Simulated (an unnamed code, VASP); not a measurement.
ScPb in VASP and in the unnamed code

Contents of INCAR:

```
  PREC = Accurate
  ENCUT = 520
  EDIFF = 1E-6
  ISMEAR = -1
  SIGMA = 0.1
  LREAL = F
  LASPH = T
  NELM = 100
  ALGO = Normal
  ISIF = 2
  LWAVE = F
  LCHARG = F
  GGA = CA
  NBANDS = 20
```

Contents of KPOINTS:

```
Automatic mesh
0
Gamma
  5 5 5
```

File POSCAR:

```
ScPb
1.0
    3.5240310100      0.0137817800      0.0197188800
    0.0137817800      3.8265919600      0.0434164400
    0.0197188800      0.0434164400      3.6231010700
Pb Sc
1 1
Direct
    0.0725350000      0.8983830000      0.0418890000
    0.5024890000      0.4326470000      0.5112830000
```

Input for the unnamed code:

```yaml
crystal:
  lattice:
    - [3.52403101, 0.01378178, 0.01971888]
    - [0.01378178, 3.82659196, 0.04341644]
    - [0.01971888, 0.04341644, 3.62310107]
  atoms:
    - { symbol: Pb, position: [0.072535, 0.898383, 0.041889] }
    - { symbol: Sc, position: [0.502489, 0.432647, 0.511283] }
kpoints:
  mp_grid: { grid: [5, 5, 5], shift: [0.0, 0.0, 0.0] }
magnetization:
  spin_polarized: false
scf:
  occupations: { method: fermi_dirac }
  lower_state_search: "off"
  max_iter: 200
hamiltonian:
  pseudopotentials: { kind: paw }
  xc: lda
basis:
  ecutwfc: 420
  fft_grid_basis: typed
output:
  forces: true
  stress: true
  eigenvalues: true
  bader: true
  populations: true
  elf: true
  write_potential: true
  volumetric_format: npy
  dos:
    e_range: [-12, 8]
    de: 0.05
    projected: { site_lists: { Pb: [Pb], Sc: [Sc] } }
checkpoint:
  read: saved_state
```

The cell was built by a generator and needn't be a form met in nature.

Alike in both runs: task single point; functional LDA; k mesh 5 × 5 × 5; no spin polarisation.

|  | VASP | unnamed code |
| --- | --- | --- |
| version | VASP 6.6.1 | unnamed code |
| potentials or method | VASP PAW LDA potentials, release 64 (Pb_d, Sc_sv) | PAW plane waves |
| plane-wave cutoff (eV) | 520 | 420 |
| occupations | fermi-dirac, width 0.1 eV | fermi-dirac |
| valence electrons in the cell | 25 | 25 |

The unnamed code gave:

```
pressure (GPa)                                  : -2.3
largest component of the traceless stress (GPa) : 1.18
rms of the force components (eV/Å)              : 0.452
```

What did VASP give for the same quantities?

Pressure (GPa): -2.1; largest component of the traceless stress (GPa): 1.23; rms of the force components (eV/Å): 0.460.

Atom by atom the forces differ by 0.008 eV/Å (rms over components).

Spin-orbit coupling is left out, which matters for the levels of Pb.
